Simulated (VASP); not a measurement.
OSZICAR of a VASP run on AlSb (zinc blende):

File OSZICAR:
```
...
RMM:   4    -0.423291015387E+02   -0.21844E-02    0.11862E-02   801   0.475E-01
RMM:   5    -0.423308154909E+02   -0.17140E-02   -0.15952E-03   795   0.916E-02
RMM:   6    -0.423307000684E+02    0.11542E-03   -0.29960E-04   837   0.187E-02
RMM:   7    -0.423306839659E+02    0.16102E-04   -0.12217E-04   830   0.400E-03
RMM:   8    -0.423306727162E+02    0.11250E-04    0.45710E-05   840   0.913E-04
RMM:   9    -0.423306716680E+02    0.10482E-05   -0.30443E-05   732   0.223E-04
RMM:  10    -0.423306734834E+02   -0.18154E-05   -0.49686E-07   500   0.675E-05
RMM:  11    -0.423306729672E+02    0.51620E-06   -0.58681E-11   359   0.453E-05
RMM:  12    -0.423306729672E+02    0.85265E-11    0.00000E+00   299   0.446E-05
 Linear response G [H, r] |phi>, progress :
  Direction:   2
       N       E                     dE             d eps       ncg     rms
RMM:   1    -0.515880501000E+02   -0.51588E+02    0.20174E+01  1067   0.637E+01
RMM:   2    -0.439549088427E+02    0.76331E+01   -0.45230E+00   778   0.158E+01
RMM:   3    -0.440180799250E+02   -0.63171E-01   -0.98221E-02   764   0.270E+00
RMM:   4    -0.440206119822E+02   -0.25321E-02    0.12295E-02   809   0.444E-01
RMM:   5    -0.440223261165E+02   -0.17141E-02   -0.15735E-03   807   0.861E-02
RMM:   6    -0.440222110011E+02    0.11512E-03   -0.30346E-04   828   0.173E-02
RMM:   7    -0.440221952804E+02    0.15721E-04   -0.15400E-04   830   0.370E-03
RMM:   8    -0.440221846649E+02    0.10616E-04   -0.11591E-04   845   0.827E-04
RMM:   9    -0.440221827117E+02    0.19532E-05   -0.12408E-04   710   0.201E-04
RMM:  10    -0.440221816146E+02    0.10971E-05   -0.55569E-07   490   0.630E-05
RMM:  11    -0.440221816121E+02    0.24783E-08    0.19518E-09   370   0.443E-05
 Linear response G [H, r] |phi>, progress :
  Direction:   3
       N       E                     dE             d eps       ncg     rms
RMM:   1    -0.285078153811E+02   -0.28508E+02    0.21861E+02   999   0.622E+01
RMM:   2    -0.263172215880E+02    0.21906E+01   -0.43448E+00   746   0.140E+01
RMM:   3    -0.263281595548E+02   -0.10938E-01   -0.12134E-01   749   0.246E+00
RMM:   4    -0.263278253712E+02    0.33418E-03   -0.30444E-03   783   0.400E-01
RMM:   5    -0.263278369863E+02   -0.11615E-04   -0.11805E-04   798   0.786E-02
RMM:   6    -0.263278381105E+02   -0.11242E-05   -0.26127E-06   825   0.163E-02
RMM:   7    -0.263278381513E+02   -0.40821E-07    0.24266E-05   841   0.359E-03
RMM:   8    -0.263278381553E+02   -0.39687E-08    0.62984E-06   787   0.834E-04
RMM:   9    -0.263278381882E+02   -0.32945E-07    0.35652E-06   682   0.207E-04
RMM:  10    -0.263278382326E+02   -0.44386E-07    0.29984E-07   559   0.690E-05
RMM:  11    -0.263278382873E+02   -0.54681E-07   -0.29203E-11   387   0.442E-05
RMM:  12    -0.263278382873E+02    0.31513E-11    0.00000E+00   273   0.434E-05
 Linear response to external field (no local field effect), progress :
  Direction:   1
       N       E                     dE             d eps       ncg     rms          rms(c)
RMM:   1    -0.239824910173E+01   -0.23982E+01   -0.10821E+01   964   0.544E+00
RMM:   2    -0.248538161922E+01   -0.87133E-01   -0.36951E-02   755   0.110E+00
RMM:   3    -0.248586365754E+01   -0.48204E-03   -0.63444E-04   737   0.146E-01
RMM:   4    -0.248586739872E+01   -0.37412E-05   -0.13892E-05   769   0.226E-02
RMM:   5    -0.248586751423E+01   -0.11552E-06   -0.74718E-07   761   0.435E-03
RMM:   6    -0.248586749610E+01    0.18130E-07   -0.14035E-08   773   0.852E-04
RMM:   7    -0.248586749685E+01   -0.74742E-09   -0.75259E-09   690   0.185E-04
 Linear response to external field (no local field effect), progress :
  Direction:   2
       N       E                     dE             d eps       ncg     rms          rms(c)
RMM:   1    -0.245623097832E+01   -0.24562E+01   -0.10958E+01   962   0.558E+00
RMM:   2    -0.254888910000E+01   -0.92658E-01   -0.40503E-02   753   0.114E+00
RMM:   3    -0.254937812704E+01   -0.48903E-03   -0.66601E-04   740   0.151E-01
RMM:   4    -0.254938191339E+01   -0.37863E-05   -0.14546E-05   773   0.229E-02
RMM:   5    -0.254938203916E+01   -0.12577E-06   -0.76947E-07   772   0.442E-03
RMM:   6    -0.254938202244E+01    0.16717E-07   -0.15707E-08   767   0.866E-04
RMM:   7    -0.254938202284E+01   -0.39901E-09    0.20328E-08   687   0.185E-04
 Linear response to external field (no local field effect), progress :
  Direction:   3
       N       E                     dE             d eps       ncg     rms          rms(c)
RMM:   1    -0.970237499380E+00   -0.97024E+00   -0.44045E+00   975   0.388E+00
RMM:   2    -0.102650273930E+01   -0.56265E-01   -0.13941E-02   743   0.756E-01
RMM:   3    -0.102669422020E+01   -0.19148E-03   -0.29950E-04   723   0.108E-01
RMM:   4    -0.102669580113E+01   -0.15809E-05   -0.76840E-06   758   0.166E-02
RMM:   5    -0.102669582158E+01   -0.20451E-07   -0.49526E-07   756   0.339E-03
RMM:   6    -0.102669580224E+01    0.19339E-07   -0.21056E-08   760   0.657E-04
RMM:   7    -0.102669580197E+01    0.26939E-09    0.11001E-08   654   0.152E-04
 Linear response to external field, progress :
  Direction:   1
       N       E                     dE             d eps       ncg     rms          rms(c)
RMM:   1    -0.194183377885E+01   -0.19418E+01   -0.87304E+00  3173   0.496E+00
RMM:   2    -0.202023857565E+01   -0.78405E-01   -0.30255E-02  2452   0.100E+00    0.164E+00
RMM:   3    -0.195137571590E+01    0.68863E-01   -0.50057E-02  2357   0.116E+00    0.937E-01
RMM:   4    -0.201045696247E+01   -0.59081E-01   -0.69917E-02  2389   0.140E+00    0.131E-01
RMM:   5    -0.202420262639E+01   -0.13746E-01   -0.20945E-03  2426   0.338E-01    0.215E-02
RMM:   6    -0.202548222782E+01   -0.12796E-02   -0.60344E-05  2540   0.532E-02    0.139E-02
RMM:   7    -0.202580197628E+01   -0.31975E-03   -0.49671E-06  2495   0.151E-02    0.132E-03
RMM:   8    -0.202584851800E+01   -0.46542E-04   -0.39858E-07  2632   0.322E-03    0.431E-04
RMM:   9    -0.202584817608E+01    0.34193E-06   -0.13836E-07  2599   0.754E-04    0.656E-05
RMM:  10    -0.202584951724E+01   -0.13412E-05   -0.42690E-07  2452   0.144E-04    0.224E-05
RMM:  11    -0.202584874860E+01    0.76864E-06   -0.67456E-08  1570   0.609E-05    0.414E-06
 Linear response to external field, progress :
  Direction:   2
       N       E                     dE             d eps       ncg     rms          rms(c)
RMM:   1    -0.194191379421E+01   -0.19419E+01   -0.87312E+00  3173   0.496E+00
RMM:   2    -0.202023836684E+01   -0.78325E-01   -0.30249E-02  2452   0.100E+00    0.164E+00
RMM:   3    -0.195137572814E+01    0.68863E-01   -0.50059E-02  2357   0.116E+00    0.937E-01
RMM:   4    -0.201045568782E+01   -0.59080E-01   -0.69918E-02  2388   0.140E+00    0.131E-01
RMM:   5    -0.202420134439E+01   -0.13746E-01   -0.20945E-03  2425   0.338E-01    0.215E-02
RMM:   6    -0.202548079676E+01   -0.12795E-02   -0.60564E-05  2541   0.532E-02    0.139E-02
RMM:   7    -0.202580053701E+01   -0.31974E-03   -0.49866E-06  2494   0.151E-02    0.132E-03
RMM:   8    -0.202584708268E+01   -0.46546E-04   -0.33493E-07  2646   0.322E-03    0.431E-04
RMM:   9    -0.202584672760E+01    0.35509E-06    0.17258E-07  2584   0.754E-04    0.657E-05
RMM:  10    -0.202584807176E+01   -0.13442E-05    0.11223E-06  2437   0.144E-04    0.223E-05
RMM:  11    -0.202584730329E+01    0.76846E-06   -0.35013E-08  1542   0.608E-05    0.416E-06
 Linear response to external field, progress :
  Direction:   3
       N       E                     dE             d eps       ncg     rms          rms(c)
RMM:   1    -0.194455578094E+01   -0.19446E+01   -0.87576E+00  3169   0.496E+00
RMM:   2    -0.202023219025E+01   -0.75676E-01   -0.30150E-02  2452   0.100E+00    0.164E+00
RMM:   3    -0.195137505213E+01    0.68857E-01   -0.50073E-02  2357   0.116E+00    0.937E-01
RMM:   4    -0.201045360960E+01   -0.59079E-01   -0.69916E-02  2388   0.140E+00    0.131E-01
RMM:   5    -0.202420009070E+01   -0.13746E-01   -0.20940E-03  2426   0.338E-01    0.215E-02
RMM:   6    -0.202548099362E+01   -0.12809E-02   -0.60461E-05  2533   0.532E-02    0.139E-02
RMM:   7    -0.202580071192E+01   -0.31972E-03   -0.49803E-06  2488   0.151E-02    0.132E-03
RMM:   8    -0.202584709413E+01   -0.46382E-04   -0.32008E-07  2639   0.322E-03    0.431E-04
RMM:   9    -0.202584672747E+01    0.36666E-06    0.23740E-07  2584   0.753E-04    0.657E-05
RMM:  10    -0.202584807484E+01   -0.13474E-05    0.28477E-07  2451   0.144E-04    0.223E-05
RMM:  11    -0.202584730392E+01    0.77093E-06   -0.17319E-08  1527   0.607E-05    0.417E-06
```

Task: Which electronic solver shows in the log?

Result: The lines are labelled RMM, but they belong to the linear-response part of the run (LEPSILON = .TRUE.), so they don't tell the ground state's solver. The INCAR had ALGO = Normal, which uses blocked Davidson for the ground state.

Task: Did the run converge, and is the last E in the log the crystal's total energy?

Result: The run converged. The last E belongs to the response to an external field and isn't the crystal's total energy. The settings were EDIFF = 1E-8, NELM = 100 (LDA (Ceperley-Alder, Perdew-Zunger), plane waves, VASP's LDA PAW potentials (set 64)).

The compound is AlSb in the zinc blende structure. It was relaxed first.
